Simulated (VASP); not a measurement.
The cell holds one SrTe (rock salt) (100) slab, with vacuum along c, ions free to move until forces fall under 0.03 eV/Å, no reconstruction beyond this cell, dipole correction on. Ionisation potential and electron affinity count from the cell's own band edges, surface states included.

```
SrTe
1.0
    4.75466     0.00000     0.00000
    0.00000     4.75466     0.00000
    0.00000     0.00000    28.59262
Sr Te
4 4
Cartesian
  0.00000   2.37733   9.36052
  2.37733   4.75466  12.56959
  0.00000   2.37733  16.02303
  2.37733   4.75466  19.23210
  0.00000   2.37733  12.64439
  2.37733   4.75466   9.17988
  0.00000   2.37733  19.41274
  2.37733   0.00000  15.94822
```

Method: PBE GGA, VASP's PBE PAW potentials (set 64) (plane waves; VASP 6.6.1). Settings: 400 eV cut-off, 4×4×1 Γ-centred mesh, Gaussian smearing of 0.050 eV, potentials Sr_sv Te.

Slab and bulk use different k-meshes, so the surface energy is good to a few per cent at best. Unless said otherwise, spin-orbit coupling is left out, though it shifts the bands of the heavy elements here.

Task: Predict its surface energy, ionisation potential, electron affinity, band gap (on the k-mesh).

Result: 
| Quantity | Value |
|---|---|
| surface energy | 0.28 J/m² |
| ionisation potential | 4.55 eV |
| electron affinity | 2.66 eV |
| band gap (on the k-mesh) | 1.89 eV |

The cell is a thin slab with vacuum, built from SrTe (rock salt): (100) face.
